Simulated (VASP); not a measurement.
Method: PBEsol GGA, VASP's PBE PAW potentials (set 64) (plane waves; VASP).

VASP input:

KPOINTS:
```
Automatic mesh
0
Gamma
10 10 6
0 0 0
```

INCAR:
```
LASPH = .TRUE.
ISIF = 2   # forces and stress, cell fixed
NELM = 100   # most electronic steps
PREC = Accurate
ISMEAR = 0   # Gaussian
SIGMA = 0.05
ALGO = Normal
SYSTEM = BeO
LWAVE = .FALSE.
LREAL = .FALSE.
GGA = PS
ENCUT = 600
LCHARG = .FALSE.
EDIFF = 1E-7
```

**POSCAR**
```
BeO
1
    1.3475550313    -2.3340341878     0.0000000000
    1.3475550313     2.3340341878     0.0000000000
    0.0000000000    -0.0000000000     4.3750920580
Be O
2 2
Direct
  0.6666670000   0.3333330000   0.5000633700
  0.3333330000   0.6666670000   0.0000633700
  0.6666670000   0.3333330000   0.8779366300
  0.3426090590   0.6759430590   0.3779366300
```

POTCAR, in this order: Be O (PBE.64 set). Program: vasp_std.

Problem. What will the output report for the number of irreducible k-points (NKPTS), number of bands (NBANDS), largest plane-wave count, number of space-group operations, FFT grid (NGX, NGY, NGZ)?

Solution. 
number of irreducible k-points (NKPTS): 304
number of bands (NBANDS): 12
largest plane-wave count: 954
number of space-group operations: 1
FFT grid (NGX, NGY, NGZ): 24 × 24 × 36

The compound is BeO in the wurtzite structure. This cell was strained or had an atom moved on purpose.
